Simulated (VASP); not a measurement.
ZnTe (zinc blende): the mBJ gap over mesh and path against the volume, with the cell scaled uniformly; PBEsol's own equilibrium is at 27.884 Å³/atom. VASP (PAW), 400 eV cut-off, 9×9×9 Γ-centred mesh, Gaussian smearing of 0.050 eV, potentials Zn Te. mBJ is a potential without an energy functional, so only the levels count.  Fit the value as a straight line in ln V.

```csv
V (Å³/atom),mBJ gap over mesh and path (eV)
24.538,2.549
25.375,2.648
26.211,2.737
27.048,2.679
27.884,2.541
28.721,2.410
```

### Question
Fit the rows as the text says and predict the value at 29.557.

### Answer
The slope against ln V is -0.94 eV, but it is no deformation potential: the gap first rises and then falls with volume, as the lowest conduction level changes from one near X (indirect gap) to Γ (direct gap), and one line can't follow both branches. The line misses the rows by up to 0.130 and gives 2.495 at 29.557. The run gave 2.282, -0.213 from the line.

Left out are failed runs and those whose mesh is unfit for this quantity.

The compound is ZnTe in the zinc blende structure.
